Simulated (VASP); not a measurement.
Consider the following.

```yaml
crystal:
  lattice:
    - [0.00000, 2.18970, 2.18970]
    - [2.18970, 0.00000, 2.18970]
    - [2.18970, 2.18970, 0.00000]
  atoms:
    - { symbol: Si, position: [0.00000, 0.00000, 0.00000] }
    - { symbol: C, position: [0.25000, 0.25000, 0.25000] }
```

Method: PBE GGA, VASP's PBE PAW potentials (set 64) (plane waves; VASP). Run with 600 eV cut-off, 10×10×10 Γ-centred mesh, Gaussian smearing of 0.050 eV, potentials Si C.

Stress in GPa, positive for a compressed cell; the cube axes lie along x, y and z, and the ions stay on their sites.

| strain | σxx | σyy | σzz |
|---|---|---|---|
| none | -0.14 | -0.14 | -0.14 |
| εyy = -1.5 %, εzz = -1.5 % | 3.97 | 7.99 | 7.99 |
| εxx = +2.0 % | -7.71 | -2.45 | -2.45 |
| εxx = -0.5 %, εyy = -0.5 %, εzz = -0.5 % | 3.15 | 3.15 | 3.15 |
| εzz = +0.5 % | -0.76 | -0.76 | -2.05 |
| εxx = +0.5 % | -2.05 | -0.76 | -0.76 |

Problem. Fit C11 and C12 to these rows, and predict the stress for εxx = -3.0 %, εyy = -3.0 %, εzz = -3.0 %.

Solution. Least squares on Δσ_i = −C11 ε_i − C12 (ε_j + ε_k) over all components shown gives C11 = 395 GPa and C12 = 131 GPa, and so σxx, σyy, σzz = 19.56, 19.56, 19.56 GPa. The run gave 23.02, 23.02, 23.02 GPa; the difference holds the non-linear terms and numerical noise.

Left out are shears, moved atoms, failed runs and, from the fit, strains over 2.5 %.

The compound is SiC in the zinc blende structure.
